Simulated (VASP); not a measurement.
# BIr (P6/mmm) in VASP: notebook

The runs below take BIr through single point, with PBE.

All numbers are computed with VASP 6.6.1; they aren't measurements. Logs are shortened: lines on timing, memory, paths and dates and some standing lists are left out, and cuts for length are marked.

## (1) The cell of the first run

Symmetry: P6/mmm, No. 191, hexagonal system. Conventional cell: a = 2.761 Å, b = 2.761 Å, c = 4.045 Å, α = 90.00°, β = 90.00°, γ = 120.00°. B (site symmetry 6/mmm) has 2 Ir at 2.02 Å and 6 B at 2.76 Å within 2.8 Å. Within 2.8 Å of Ir (site symmetry 6/mmm) lie 2 B at 2.02 Å and 6 Ir at 2.76 Å.

The cell was generated, and may not be a known phase.

## (2) Single point, PBE, collinear spin

Contents of INCAR:

```
SYSTEM = BIr
ALGO = Normal
EDIFF = 1E-6
ENCUT = 500
GGA = PE
GGA_COMPAT = .False.
ISIF = 2
ISMEAR = 0
ISPIN = 2
LASPH = .True.
LCHARG = .False.
LMAXMIX = 4
LORBIT = 11
LREAL = .False.
LWAVE = .False.
MAGMOM = 0 1
NBANDS = 17
NELM = 200
PREC = Accurate
SIGMA = 0.1
```

Contents of KPOINTS:

```
k-points
0
Gamma
  6 6 4
  0 0 0
```

Contents of POSCAR:

```
BIr
1.0
    2.7613595842      0.0000000000      0.0000000000
   -1.3806797921      2.3914075489      0.0000000000
    0.0000000000      0.0000000000      4.0448121826
B Ir
1 1
Direct
    0.0000000000      0.0000000000      0.0000000000
    0.0000000000      0.0000000000      0.5000000000
```

Potentials or basis: VASP PAW PBE potentials, release 64 (B, Ir).

Command:

```console
cat potpaw_PBE.64/B/POTCAR potpaw_PBE.64/Ir/POTCAR > POTCAR
mpirun -np 1 vasp_std > vasp.out
```

OUTCAR:

```text
SYSTEM = BIr
   EDIFF = 1E-6
   ENCUT = 500
   GGA = PE
   ISIF = 2
   ISMEAR = 0
   ISPIN = 2
   LASPH = .True.
   LORBIT = 11
   LREAL = .False.
   NELM = 200
   PREC = Accurate

 ion  position               nearest neighbor table
   1  0.000  0.000  0.000-   2 2.02   2 2.02
   2  0.000  0.000  0.500-   1 2.02   1 2.02

  LATTYP: Found a hexagonal cell.
 ALAT       =     2.7613595842
 C/A-ratio  =     1.4647901004

  Lattice vectors:

 A1 = (   2.7613595842,   0.0000000000,   0.0000000000)
 A2 = (  -1.3806797921,   2.3914075489,   0.0000000000)
 A3 = (   0.0000000000,   0.0000000000,   4.0448121826)

Analysis of symmetry for initial positions (statically):
=====================================================================
 Subroutine PRICEL returns:
 Original cell was already a primitive cell.

 Routine SETGRP: Setting up the symmetry group for a
 hexagonal supercell.

 Subroutine GETGRP returns: Found 24 space group operations
 (whereof 24 operations were pure point group operations)
 out of a pool of 24 trial point group operations.

The static configuration has the point symmetry D_6h.

Analysis of symmetry for dynamics (positions and initial velocities):
=====================================================================
 Subroutine PRICEL returns:
 Original cell was already a primitive cell.

 Routine SETGRP: Setting up the symmetry group for a
 hexagonal supercell.

 Subroutine GETGRP returns: Found 24 space group operations
 (whereof 24 operations were pure point group operations)
 out of a pool of 24 trial point group operations.

The dynamic configuration has the point symmetry D_6h.

Analysis of structural, dynamic, and magnetic symmetry:
=====================================================================
 Subroutine PRICEL returns:
 Original cell was already a primitive cell.

 Routine SETGRP: Setting up the symmetry group for a
 hexagonal supercell.

 Subroutine GETGRP returns: Found 24 space group operations
 (whereof 24 operations were pure point group operations)
 out of a pool of 24 trial point group operations.

The overall configuration has the point symmetry D_6h.

 Subroutine INISYM returns: Found 24 space group operations
 (whereof 24 operations are pure point group operations),
 and found     1 'primitive' translations

----------------------------------------------------------------------------------------
[... 114 lines left out ...]
   GGA     = PE    functional components
   LHFCALC =     F    Hartree Fock is set to
   AEXX    =    0.0000 exact exchange contribution
   IVDW    =     0    specifies the selected vdW correction
   LEPSILON=     F    determine dielectric tensor
   LRPA    =     F    only Hartree local field effects (RPA)
 spin polarized calculation
 Gauss-broadening in eV      SIGMA  =   0.10
  energy-cutoff  :      500.00
  volume of cell :       26.71
 maximum number of plane-waves:       693
   NGX = 11   NGY = 11   NGZ = 15

 number of electron      12.0000000 magnetization      -0.0014325

 number of electron      12.0000000 magnetization       0.0003819

 Free energy of the ion-electron system (eV)
  ---------------------------------------------------
  ext. energy  EPLUGINS =         0.00000000
  ---------------------------------------------------
  free energy    TOTEN  =       -13.80697370 eV

  energy without entropy =      -13.80131891  energy(sigma->0) =      -13.80414631

 E-fermi :   5.9321     XC(G=0): -11.9976

 val. band max:        5.7815933575   @ k =   0.0000   0.0000   0.0000
 cond. band min:       5.9742993235   @ k =   0.1667   0.1667   0.2500
 fundamental gap:      0.1927059659
 Fermi energy:         5.9320814367

 spin component 1

 k-point     1 :       0.0000    0.0000    0.0000
  band No.  band energies     occupation
      1      -4.6687      1.00000
      2      -0.4274      1.00000
      3       3.3305      1.00000
      4       3.3305      1.00000
      5       4.6167      1.00000
      6       5.7815      0.98339
[... 396 lines left out ...]
      3       1.4477      1.00000
      4       3.0155      1.00000
      5       3.0155      1.00000
      6       3.5938      1.00000
[... 9 lines left out ...]
     16      25.9535      0.00000
     17      29.3501      0.00000
 Fermi energy:         5.9320814367

 spin component 2

 k-point     1 :       0.0000    0.0000    0.0000
  band No.  band energies     occupation
      1      -4.6686      1.00000
      2      -0.4272      1.00000
      3       3.3308      1.00000
      4       3.3308      1.00000
      5       4.6168      1.00000
      6       5.7816      0.98334
[... 397 lines left out ...]
      4       3.0158      1.00000
      5       3.0158      1.00000
      6       3.5938      1.00000
[... 9 lines left out ...]
     16      25.9536      0.00000
     17      29.3502      0.00000

------------------------ aborting loop because EDIFF is reached ----------------------------------------

  FORCE on cell =-STRESS in cart. coord.  units (eV):
  Direction    XX          YY          ZZ          XY          YZ          ZX
  --------------------------------------------------------------------------------------
  -------------------------------------------------------------------------------------
  Total        0.0170370      0.0170370      0.1848102      0.0000000     -0.0000000      0.0000000
  in kB        1.0219458      1.0219458     11.0856617      0.0000000     -0.0000000      0.0000000
  external PRESSURE =       4.3765178 kB  Pullay stress =       0.0000000 kB

 VOLUME and BASIS-vectors are now :
 -----------------------------------------------------------------------------
  energy-cutoff  :      500.00
  volume of cell :       26.71
      direct lattice vectors                 reciprocal lattice vectors
     2.761359584  0.000000000  0.000000000     0.362140449  0.209081886  0.000000000
    -1.380679792  2.391407549  0.000000000     0.000000000  0.418163772  0.000000000
     0.000000000  0.000000000  4.044812183     0.000000000  0.000000000  0.247230268

 POSITION                                       TOTAL-FORCE (eV/Angst)
 -----------------------------------------------------------------------------------
      0.00000      0.00000      0.00000         0.000000      0.000000      0.000000
      0.00000      0.00000      2.02241         0.000000      0.000000      0.000000
 -----------------------------------------------------------------------------------
    total drift:                               -0.000000      0.000000      0.000000

  FREE ENERGIE OF THE ION-ELECTRON SYSTEM (eV)
  ---------------------------------------------------
  free  energy   TOTEN  =       -13.8069736996 eV

  energy  without entropy=      -13.8013189119  energy(sigma->0) =      -13.80414631

 total charge

# of ion       s       p       d       tot
------------------------------------------
    1        0.867   0.789   0.000   1.656
    2        0.710   0.737   7.043   8.489
--------------------------------------------------
tot          1.576   1.526   7.043  10.145

 magnetization (x)

# of ion       s       p       d       tot
------------------------------------------
    1       -0.000  -0.000   0.000  -0.000
    2        0.000   0.000   0.000   0.000
--------------------------------------------------
tot         -0.000   0.000   0.000   0.000
```

It used 21 s of CPU time on 1 thread of Intel(R) Xeon(R) Processor (Emerald Rapids), with other jobs on the host.

Results:

```yaml
Free_energy: -13.8070 eV
Pressure: 0.4 GPa
Band_gap_on_the_k_mesh: zero (filled and empty bands overlap)
Net_moment: 0.00 μB per cell
Valence_electrons_inside_the_program's_atomic_spheres: B 1.66; Ir 8.49
```

Caveat: the k points lie up to 0.44 Å⁻¹ apart, too coarse for converged energies and pressures of a metal; spin-orbit coupling is left out, which moves the levels of the heavy elements.

## (3) Single point, PBE

This run uses another cell than the first one, of 13.29 Å³/atom.

Contents of INCAR:

```
PREC = Accurate
ENCUT = 500
EDIFF = 1E-6
ISMEAR = 0
SIGMA = 0.1
LREAL = False
LASPH = True
NELM = 120
ALGO = Normal
ISIF = 2
LWAVE = False
LCHARG = False
GGA = PE
NBANDS = 13
GGA_COMPAT = False
```

Contents of KPOINTS:

```
regular mesh
0
Gamma
  24 24 14
```

Contents of POSCAR:

```
BIr
1.0
    2.7633409821      0.0000000000      0.0000000000
   -1.3816704910      2.3931234898      0.0000000000
    0.0000000000      0.0000000000      4.0204294860
B Ir
1 1
Direct
    0.0000000000      0.0000000000      0.0000000000
    0.0000000000      0.0000000000      0.5000000000
```

Potentials or basis: VASP PAW PBE potentials, release 64 (B, Ir).

Command:

```console
cat potpaw_PBE.64/B/POTCAR potpaw_PBE.64/Ir/POTCAR > POTCAR
mpirun -np 1 vasp_std > vasp.out
```

Wall time 82 s (1 thread of Intel Xeon 8481C, shared host); peak memory 0.28 GiB.

It converged, with:

```yaml
Free_energy: -13.8179 eV
Pressure: 0.5 GPa
Band_gap_on_the_k_mesh: zero (bands 6 and 7 overlap by 2.79 eV)
```

Stress tensor (GPa, compression positive):
```
0.03 0.00 0.00
0.00 0.03 0.00
0.00 0.00 1.43
```

Levels at points of the mesh, in eV from the Fermi level:
| k point | band 3 | band 4 | band 5 | band 6 | band 7 | band 8 | band 9 | band 10 |
| --- | --- | --- | --- | --- | --- | --- | --- | --- |
| (0.00, 0.00, 0.00) | -2.52 | -2.52 | -1.48 | -0.25 | -0.25 | 5.12 | 6.22 | 6.22 |
| (0.50, 0.00, 0.00) | -3.98 | -3.36 | -1.01 | 1.53 | 1.70 | 3.59 | 4.09 | 5.55 |
| (0.00, 0.00, 0.50) | -5.79 | -2.50 | -2.50 | -0.87 | -0.87 | 8.12 | 8.12 | 11.67 |
| (0.50, 0.00, 0.50) | -5.07 | -3.67 | -1.86 | 1.54 | 1.84 | 2.31 | 5.57 | 6.64 |

Caveat: spin-orbit coupling is left out, which moves the levels of the heavy elements.

## (4) Single point, PBE

Contents of INCAR:

```
SYSTEM = BIr
ALGO = Normal ; EDIFF = 1E-6
ENCUT = 500 ; GGA = PE
GGA_COMPAT = .FALSE. ; ISIF = 2
ISMEAR = 0 ; LASPH = .TRUE.
LCHARG = .TRUE. ; LELF = .TRUE.
LREAL = .FALSE. ; LVHAR = .TRUE.
LWAVE = .FALSE. ; NBANDS = 13
NELM = 120 ; PREC = Accurate
SIGMA = 0.1
```

Contents of KPOINTS:

```
k-points
0
G
  6 6 4
  0 0 0
```

Contents of POSCAR:

```
BIr
1.0
    2.7613595842     -0.0000000030      0.0000000000
   -1.3806797895      2.3914075504      0.0000000000
    0.0000000000      0.0000000000      4.0448121826
B Ir
1 1
Direct
    0.0000000000      0.0000000000      0.0000000000
    0.0000000000      0.0000000000      0.5000000000
```

Command:

```console
cat potpaw_PBE.64/B/POTCAR potpaw_PBE.64/Ir/POTCAR > POTCAR
mpirun -np 1 vasp_std > vasp.out
```

It took 9.5 s on 1 thread of Intel Xeon 8481C, shared host; peak memory 0.14 GiB.

Results (log left out):

| Item | Value |
| --- | --- |
| Free energy | -13.8070 eV |
| Pressure | 0.4 GPa |
| Band gap on the k mesh | zero (bands 6 and 7 overlap by 2.43 eV) |

Stress tensor (GPa, compression positive):
```
0.11 0.00 0.00
0.00 0.11 0.00
0.00 0.00 1.12
```

Levels at points of the mesh, in eV from the Fermi level:
```csv
k point,band 3,band 4,band 5,band 6,band 7,band 8,band 9,band 10
"(0.00, 0.00, 0.00)",-2.60,-2.60,-1.32,-0.15,-0.15,5.14,6.54,6.54
"(0.50, 0.00, 0.00)",-3.90,-3.14,-0.91,1.45,1.94,3.64,4.39,5.51
"(0.00, 0.00, 0.50)",-5.59,-2.58,-2.58,-0.71,-0.71,8.33,8.33,11.62
"(0.50, 0.00, 0.50)",-4.80,-3.41,-1.70,1.45,1.85,2.37,5.58,6.81
```

Caveat: the k points lie up to 0.44 Å⁻¹ apart, too coarse for converged energies and pressures of a metal; spin-orbit coupling is left out, which moves the levels of the heavy elements.

## (5) Overview

| spin | cell | k mesh | gap on the mesh (eV) | pressure (GPa) |
| --- | --- | --- | --- | --- |
| collinear | a = 2.761, b = 2.761, c = 4.045 Å, angles 90.0, 90.0, 120.0°, 2 atoms | 6 × 6 × 4 | none | 0.4 |
| off | a = 2.763, b = 2.763, c = 4.020 Å, angles 90.0, 90.0, 120.0°, 2 atoms | 24 × 24 × 14 | none | 0.5 |
| off | a = 2.761, b = 2.761, c = 4.045 Å, angles 90.0, 90.0, 120.0°, 2 atoms | 6 × 6 × 4 | none | 0.4 |

Alike in all rows: task single point; level PBE; potentials or basis VASP PAW PBE potentials, release 64 (B, Ir); cutoff (eV) 500; smearing gaussian 0.1 eV.

Caveats: some runs use coarse meshes; spin-orbit coupling is left out, which moves the levels of the heavy elements.

Total energies depend on the potentials used, so only differences within one code and one set of settings carry meaning.

The gap in the log of VASP goes by the Fermi energy; the results here count the filled bands.